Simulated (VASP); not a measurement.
```
Al3V
1.0
   -1.86794     1.81191     3.99714
    1.86794    -1.81191     3.99714
    1.86794     1.81191    -3.99714
Al V
3 1
Cartesian
  0.00000   0.00000   3.99714
  0.00000   1.81191   1.99857
  1.86794   0.00000   1.99857
  0.00000   0.00000   0.00000
```

Level of theory: PBEsol GGA, VASP's PBE PAW potentials (set 64) (plane waves; VASP 6.6.1). Run with 480 eV cut-off, 10×10×10 Γ-centred mesh, first-order Methfessel-Paxton smearing of 0.10 eV, potentials Al V_sv.

Task: Give the stress tensor in GPa (positive for a compressed cell).

Result: 
```
 5.22   0.00   0.00
 0.00  10.50   0.00
 0.00   0.00  11.82
```
The pressure is its mean diagonal, 9.18 GPa.

The structure comes from a computed database's Al3V entry (I4/mmm); how it stands against other phases isn't given here. This cell was strained or had an atom moved on purpose. The run is not spin-polarised, so no magnetic state was tried.
